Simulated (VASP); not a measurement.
# Rh: drag along a line

Rh, slab, 13 atoms in the cell. PBE, constrained relaxations along a path; PAW potentials Rh_pv (PBE set).

Path: drag along a line, Rh hops from a hollow site to the next hollow site of Rh(100).

## Input

INCAR:
```
PREC = Normal
ENCUT = 250
EDIFF = 1E-6
ISMEAR = 1
SIGMA = 0.1
LREAL = F
LASPH = T
NELM = 100
ALGO = Normal
LWAVE = F
LCHARG = F
IBRION = 2
NSW = 60
ISIF = 2
EDIFFG = -0.03
POTIM = 0.5
KPAR = 2
```

KPOINTS:
```
k-points
0
Gamma
  3 3 1
```

POSCAR.step1:
```
Rh
1.0
    5.3679304187      0.0000000000      0.0000000000
    0.0000000000      5.3679304187      0.0000000000
    0.0000000000      0.0000000000     18.9657000000
Rh
13
Selective dynamics
Direct
    0.0000000000      0.0000000000      0.3163605878  F F F
    0.5000000000      0.0000000000      0.3163605878  F F F
    0.0000000000      0.5000000000      0.3163605878  F F F
    0.5000000000      0.5000000000      0.3163605878  F F F
    0.2500000000      0.2500000000      0.4164280781  T T T
    0.7500000000      0.2500000000      0.4164280781  T T T
    0.2500000000      0.7500000000      0.4164280781  T T T
    0.7500000000      0.7500000000      0.4164280781  T T T
    0.0000000000      0.0000000000      0.5164955683  T T T
    0.5000000000      0.0000000000      0.5164955683  T T T
    0.0000000000      0.5000000000      0.5164955683  T T T
    0.5000000000      0.5000000000      0.5164955683  T T T
    0.2500000000      0.2500000000      0.6238352392  F T T
```

POSCAR.step2:
```
Rh
1.0
    5.3679304187      0.0000000000      0.0000000000
    0.0000000000      5.3679304187      0.0000000000
    0.0000000000      0.0000000000     18.9657000000
Rh
13
Selective dynamics
Direct
    0.0000000000      0.0000000000      0.3163605878  F F F
    0.5000000000      0.0000000000      0.3163605878  F F F
    0.0000000000      0.5000000000      0.3163605878  F F F
    0.5000000000      0.5000000000      0.3163605878  F F F
    0.2500000000      0.2500000000      0.4164280781  T T T
    0.7500000000      0.2500000000      0.4164280781  T T T
    0.2500000000      0.7500000000      0.4164280781  T T T
    0.7500000000      0.7500000000      0.4164280781  T T T
    0.0000000000      0.0000000000      0.5164955683  T T T
    0.5000000000      0.0000000000      0.5164955683  T T T
    0.0000000000      0.5000000000      0.5164955683  T T T
    0.5000000000      0.5000000000      0.5164955683  T T T
    0.1500000000      0.2500000000      0.6238352392  F T T
```

POSCAR.step3:
```
Rh
1.0
    5.3679304187      0.0000000000      0.0000000000
    0.0000000000      5.3679304187      0.0000000000
    0.0000000000      0.0000000000     18.9657000000
Rh
13
Selective dynamics
Direct
    0.0000000000      0.0000000000      0.3163605878  F F F
    0.5000000000      0.0000000000      0.3163605878  F F F
    0.0000000000      0.5000000000      0.3163605878  F F F
    0.5000000000      0.5000000000      0.3163605878  F F F
    0.2500000000      0.2500000000      0.4164280781  T T T
    0.7500000000      0.2500000000      0.4164280781  T T T
    0.2500000000      0.7500000000      0.4164280781  T T T
    0.7500000000      0.7500000000      0.4164280781  T T T
    0.0000000000      0.0000000000      0.5164955683  T T T
    0.5000000000      0.0000000000      0.5164955683  T T T
    0.0000000000      0.5000000000      0.5164955683  T T T
    0.5000000000      0.5000000000      0.5164955683  T T T
    0.0750000000      0.2500000000      0.6238352392  F T T
```

POSCAR.step4:
```
Rh
1.0
    5.3679304187      0.0000000000      0.0000000000
    0.0000000000      5.3679304187      0.0000000000
    0.0000000000      0.0000000000     18.9657000000
Rh
13
Selective dynamics
Direct
    0.0000000000      0.0000000000      0.3163605878  F F F
    0.5000000000      0.0000000000      0.3163605878  F F F
    0.0000000000      0.5000000000      0.3163605878  F F F
    0.5000000000      0.5000000000      0.3163605878  F F F
    0.2500000000      0.2500000000      0.4164280781  T T T
    0.7500000000      0.2500000000      0.4164280781  T T T
    0.2500000000      0.7500000000      0.4164280781  T T T
    0.7500000000      0.7500000000      0.4164280781  T T T
    0.0000000000      0.0000000000      0.5164955683  T T T
    0.5000000000      0.0000000000      0.5164955683  T T T
    0.0000000000      0.5000000000      0.5164955683  T T T
    0.5000000000      0.5000000000      0.5164955683  T T T
    0.0000000000      0.2500000000      0.6238352392  F T T
```

POSCAR.step5:
```
Rh
1.0
    5.3679304187      0.0000000000      0.0000000000
    0.0000000000      5.3679304187      0.0000000000
    0.0000000000      0.0000000000     18.9657000000
Rh
13
Selective dynamics
Direct
    0.0000000000      0.0000000000      0.3163605878  F F F
    0.5000000000      0.0000000000      0.3163605878  F F F
    0.0000000000      0.5000000000      0.3163605878  F F F
    0.5000000000      0.5000000000      0.3163605878  F F F
    0.2500000000      0.2500000000      0.4164280781  T T T
    0.7500000000      0.2500000000      0.4164280781  T T T
    0.2500000000      0.7500000000      0.4164280781  T T T
    0.7500000000      0.7500000000      0.4164280781  T T T
    0.0000000000      0.0000000000      0.5164955683  T T T
    0.5000000000      0.0000000000      0.5164955683  T T T
    0.0000000000      0.5000000000      0.5164955683  T T T
    0.5000000000      0.5000000000      0.5164955683  T T T
   -0.0750000000      0.2500000000      0.6238352392  F T T
```

POSCAR.step6:
```
Rh
1.0
    5.3679304187      0.0000000000      0.0000000000
    0.0000000000      5.3679304187      0.0000000000
    0.0000000000      0.0000000000     18.9657000000
Rh
13
Selective dynamics
Direct
    0.0000000000      0.0000000000      0.3163605878  F F F
    0.5000000000      0.0000000000      0.3163605878  F F F
    0.0000000000      0.5000000000      0.3163605878  F F F
    0.5000000000      0.5000000000      0.3163605878  F F F
    0.2500000000      0.2500000000      0.4164280781  T T T
    0.7500000000      0.2500000000      0.4164280781  T T T
    0.2500000000      0.7500000000      0.4164280781  T T T
    0.7500000000      0.7500000000      0.4164280781  T T T
    0.0000000000      0.0000000000      0.5164955683  T T T
    0.5000000000      0.0000000000      0.5164955683  T T T
    0.0000000000      0.5000000000      0.5164955683  T T T
    0.5000000000      0.5000000000      0.5164955683  T T T
   -0.1500000000      0.2500000000      0.6238352392  F T T
```

POSCAR.step7:
```
Rh
1.0
    5.3679304187      0.0000000000      0.0000000000
    0.0000000000      5.3679304187      0.0000000000
    0.0000000000      0.0000000000     18.9657000000
Rh
13
Selective dynamics
Direct
    0.0000000000      0.0000000000      0.3163605878  F F F
    0.5000000000      0.0000000000      0.3163605878  F F F
    0.0000000000      0.5000000000      0.3163605878  F F F
    0.5000000000      0.5000000000      0.3163605878  F F F
    0.2500000000      0.2500000000      0.4164280781  T T T
    0.7500000000      0.2500000000      0.4164280781  T T T
    0.2500000000      0.7500000000      0.4164280781  T T T
    0.7500000000      0.7500000000      0.4164280781  T T T
    0.0000000000      0.0000000000      0.5164955683  T T T
    0.5000000000      0.0000000000      0.5164955683  T T T
    0.0000000000      0.5000000000      0.5164955683  T T T
    0.5000000000      0.5000000000      0.5164955683  T T T
   -0.2500000000      0.2500000000      0.6238352392  F T T
```

Commands (each step's output is kept before the next begins):
```
cat potpaw_PBE.64/Rh_pv/POTCAR > POTCAR
cp POSCAR.step1 POSCAR
mpirun -np 4 vasp_std > vasp.out
cp POSCAR.step2 POSCAR
mpirun -np 4 vasp_std > vasp.out
cp POSCAR.step3 POSCAR
mpirun -np 4 vasp_std > vasp.out
cp POSCAR.step4 POSCAR
mpirun -np 4 vasp_std > vasp.out
cp POSCAR.step5 POSCAR
mpirun -np 4 vasp_std > vasp.out
cp POSCAR.step6 POSCAR
mpirun -np 4 vasp_std > vasp.out
cp POSCAR.step7 POSCAR
mpirun -np 4 vasp_std > vasp.out
```

## Result

- Barrier (eV): 0.842
- Ionic steps, all stages: 118
- Electronic steps, all stages: 1637

Energy along the pull:

| Share of the way | Energy above the start (eV) |
|---|---|
| 0 | 0.000 |
| 0.2 | 0.305 |
| 0.35 | 0.681 |
| 0.5 | 0.842 |
| 0.65 | 0.681 |
| 0.8 | 0.305 |
| 1 | 0.000 |

The slab is face-centred cubic Rh(100), in-plane cell 5.37 × 5.37 Å, with 3 × 3 k points.

Limits: the adatom repeats in each 2 x 2 surface cell, and the slab has three layers.

VASP 6.6.1 took 1796 s on 4 cores (Intel Xeon Platinum 8488C (Sapphire Rapids)), a shared host.
